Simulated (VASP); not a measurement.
All values below come from optB86b-vdW, VASP's PBE PAW potentials (set 64) (plane waves; VASP).

The input files of a VASP run:

KPOINTS:
```
Automatic mesh
0
Gamma
9 9 9
0 0 0
```

### POSCAR
```
Be2C
1.0
  0.0000000000   2.1893567922   2.1893567922
  2.1893567922   0.0000000000   2.1893567922
  2.1893567922   2.1893567922   0.0000000000
Be C
2 1
Cart
  1.0946783961   1.0946783961   1.0946783961
  3.2840351883   3.2840351883   3.2840351883
  0.0000000000   0.0000000000   0.0000000000
```

### INCAR
```
EDIFF  =  1E-7   # SCF stop (eV)
AGGAC  =  0.0
PARAM2  =  1.0
GGA  =  MK
PARAM1  =  0.1234
ALGO  =  Normal   # blocked Davidson
SYSTEM  =  Be2C
LCHARG  =  .FALSE.
ENCUT  =  520   # plane-wave cut-off (eV)
ISMEAR  =  0
LUSE_VDW  =  .TRUE.
LASPH  =  .TRUE.   # aspherical one-centre terms
LWAVE  =  .FALSE.
PREC  =  Accurate
LREAL  =  .FALSE.   # projection in real space or not
ISIF  =  2   # forces and stress, cell fixed
NELM  =  100   # most electronic steps
SIGMA  =  0.05   # width (eV)
```

POTCAR, in this order: Be C (PBE.64 set). Program: vasp_std.

### Question
Predict the energy per atom (σ→0), pressure.

### Answer

The energy per atom (σ→0) comes out as -500.8 kJ/mol of atoms. The pressure is -5.60 GPa.

File OSZICAR:
```
...
DAV:   8    -0.155714929059E+02    0.50179E-02   -0.10075E-02   560   0.134E+00    0.185E-01
DAV:   9    -0.155715199584E+02   -0.27052E-04   -0.58007E-05   944   0.786E-02    0.152E-01
DAV:  10    -0.155715998429E+02   -0.79884E-04   -0.35823E-04   624   0.142E-01    0.251E-02
DAV:  11    -0.155715836274E+02    0.16215E-04   -0.79817E-05   656   0.515E-02    0.634E-03
DAV:  12    -0.155715838413E+02   -0.21388E-06   -0.36328E-06   736   0.172E-02    0.134E-03
DAV:  13    -0.155715839471E+02   -0.10583E-06   -0.18183E-07   744   0.318E-03    0.591E-04
DAV:  14    -0.155715839541E+02   -0.70012E-08   -0.49239E-09   336   0.586E-04
   1 F= -.15571584E+02 E0= -.15571584E+02  d E =-.900893E-15
```

The compound is Be2C in the antifluorite structure. This cell is one point of a volume scan, at 1.03 of the reference volume.
